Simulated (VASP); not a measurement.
Level of theory: PBE GGA, VASP's PBE PAW potentials (set 64) (plane waves; VASP 6.6.1).

A VASP calculation is set up with these files.

File KPOINTS:
```
Automatic mesh
0
Gamma
4 4 4
0 0 0
```

**POSCAR**
```
AlN
1
    0.0000000000     2.2469080000     2.2469080000
    2.2469080000     0.0000000000     2.2469080000
    2.2469080000     2.2469080000     0.0000000000
Al N
1 1
Direct
  0.0000000000   0.0000000000   0.0000000000
  0.2500000000   0.2500000000   0.2500000000
```

### INCAR
```
SYSTEM = AlN
PREC = Normal; ENCUT = 500; LREAL = F
LASPH = T; NBANDS = 588
EDIFF = 1E-8; NELM = 1; ALGO = Exact
ISMEAR = 0; SIGMA = 0.01
GGA = PE
LWAVE = T; LCHARG = F
LOPTICS = T
```

POTCAR, in this order: Al_GW N_GW_new (PBE.64 set). Program: vasp_std. Read from the step before: WAVECAR.

Output

**OSZICAR**
```
       N       E                     dE             d eps       ncg     rms          rms(c)
DIA:   1    -0.147851242942E+02   -0.14785E+02    0.00000E+00     0   0.000E+00
   1 F= -.14785124E+02 E0= -.14785124E+02  d E =-.261116E-33
 imaginary and real dielectric function
```

File OUTCAR:
```


 plasma frequency squared (from intraband transitions) (eV^2)
  --------------------------------------------------------------------------------------
       0.000       0.000       0.000
       0.000       0.000      -0.000
       0.000      -0.000       0.000

 plasma frequency squared (from interband transitions, int dw w eps(2)(w)) (eV^2)
  --------------------------------------------------------------------------------------
     514.154       0.000      -0.000      -0.000      -0.000      -0.000
      -0.000       0.000     514.154       0.000      -0.000      -0.000
      -0.000       0.000      -0.000       0.000     514.154       0.000
```
(Selected blocks of OUTCAR.)

**OUTCAR**
```
 val. band max:        4.9317907166   @ k =   0.0000   0.0000   0.0000

 cond. band min:       8.1694430455   @ k =   0.5000   0.5000   0.0000



 k-point     1 :       0.0000    0.0000    0.0000
  band No.  band energies     occupation
      1      -9.5835      2.00000
      2       4.9317      2.00000
      3       4.9318      2.00000
      4       4.9318      2.00000
      5       8.3798      0.00000
      6      16.6302      0.00000
      7      16.6302      0.00000
      8      16.6302      0.00000
      9      21.9046      0.00000
     10      21.9046      0.00000
     11      23.1571      0.00000
     12      23.1571      0.00000
     13      23.1571      0.00000
     14      24.8662      0.00000
     15      29.1698      0.00000
     16      37.3202      0.00000
     17      37.3203      0.00000
     18      37.3203      0.00000
     19      47.2704      0.00000
     20      47.2704      0.00000
     21      47.2704      0.00000
     22      48.9000      0.00000
     23      48.9000      0.00000
     24      52.6313      0.00000
     25      52.6313      0.00000
     26      52.6314      0.00000
     27      60.7281      0.00000
     28      63.8255      0.00000
     29      63.8255      0.00000
     30      63.8255      0.00000
     31      67.0364      0.00000
     32      67.0364      0.00000
     33      67.0364      0.00000
     34      67.2186      0.00000
     35      67.2186      0.00000
     36      71.9389      0.00000
     37      72.0388      0.00000
     38      72.0388      0.00000
     39      74.2930      0.00000
     40      74.2930      0.00000
     41      74.2930      0.00000
     42      75.5628      0.00000
     43      75.5628      0.00000
     44      75.5628      0.00000
     45      76.3683      0.00000
     46      76.3683      0.00000
     47      76.3683      0.00000
     48      77.8885      0.00000
     49      77.8885      0.00000
     50      77.8885      0.00000
     51      81.2563      0.00000
     52      81.2563      0.00000
...
```

This step diagonalises the Hamiltonian once, starting from the orbitals in WAVECAR, to get many empty bands. Its total energy is the PBE energy only as far as the step before was self-consistent.

The compound is AlN in the zinc blende structure, a metastable form; wurtzite is the usual one. This cell is one point of a volume scan, at 1.08 of the reference volume. The k-mesh is coarse (spacing up to 0.61 per Å, 2π included), so the numbers may not be converged in it.
